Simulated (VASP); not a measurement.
Calculation: PBE GGA, VASP's PBE PAW potentials (set 64) (plane waves; VASP).

A VASP calculation is set up with these files.

INCAR:
```
ISIF = 2
ISMEAR = 0
GGA = PE   ! PBE
LMAXMIX = 4   ! l cut-off of mixed one-centre charges
LWAVE = .False.
ENCUT = 300   ! plane-wave cut-off (eV)
LCHARG = .False.
PREC = Accurate
LREAL = .False.   ! projection in real space or not
SIGMA = 0.136   ! width (eV)
NELM = 100   ! most electronic steps
ALGO = Normal   ! blocked Davidson
SYSTEM = InCuS2
EDIFF = 1E-6   ! SCF stop (eV)
LASPH = .True.   ! aspherical one-centre terms
```

File POSCAR:
```
InCuS2
11.334230
 -0.2480817841   0.2480817841   0.5000000000
  0.2480817841  -0.2480817841   0.5000000000
  0.2480817841   0.2480817841  -0.5000000000
In Cu S
2 2 4
Cartesian
 -0.0003964347  -0.0048653800   0.5012350000
  0.2468808202   0.0014619460   0.2499485000
 -0.0013835521   0.2427646472   0.2539525000
  0.0016281607  -0.0044796128  -0.0021705000
  0.1381599706   0.1269402239   0.6253585000
  0.3741237038   0.1167324027  -0.1250790000
  0.1111728899   0.1262091269   0.1186320000
 -0.1259404543   0.1394822465   0.3781235000
```

**KPOINTS**
```
Automatic mesh
0
Gamma
4 4 4
0 0 0
```

POTCAR, in this order: In_d Cu S (PBE.64 set). Program: vasp_std.

At this cut-off the stress carries a Pulay error, which pulls relaxed volumes low. Unless said otherwise, spin-orbit coupling is left out, though it shifts the bands of the heavy elements here.

Predict the energy per atom (σ→0), pressure, largest force, band gap (on the k-mesh).

```json
{
 "energy per atom (σ→0)": "-4.107 eV/atom",
 "band gap (on the k-mesh)": "none by the occupations (smearing partly fills the lowest conduction band)",
 "pressure": "-1.77 GPa",
 "largest_force": "0.863 eV/Å"
}
```

**OSZICAR**
```
...
DAV:  10    -0.328584430173E+02    0.26207E-02   -0.21591E-01  4272   0.913E+00    0.615E-01
DAV:  11    -0.328560565084E+02    0.23865E-02   -0.31808E-02  4680   0.389E+00    0.333E-01
DAV:  12    -0.328558915078E+02    0.16500E-03   -0.10301E-02  4664   0.184E+00    0.163E-01
DAV:  13    -0.328559554364E+02   -0.63929E-04   -0.13866E-03  4568   0.336E-01    0.866E-02
DAV:  14    -0.328559759903E+02   -0.20554E-04   -0.10741E-04  4640   0.121E-01    0.534E-02
DAV:  15    -0.328559916573E+02   -0.15667E-04   -0.40334E-05  3600   0.840E-02    0.166E-02
DAV:  16    -0.328559924830E+02   -0.82571E-06   -0.81836E-06  3968   0.308E-02
   1 F= -.32855992E+02 E0= -.32853820E+02  d E =-.434424E-02
```

The structure comes from a computed database's InCuS2 entry; how it stands against other phases isn't given here. The cell was not relaxed at this level, atoms are displaced from their ideal sites. The metallic occupations come from the smearing of 0.136 eV: at Γ the highest valence band lies at 4.75 eV and the lowest conduction band at 4.78 eV, so a tiny gap remains between them. The k-mesh is coarse (spacing up to 0.40 per Å, 2π included), so the numbers may not be converged in it.
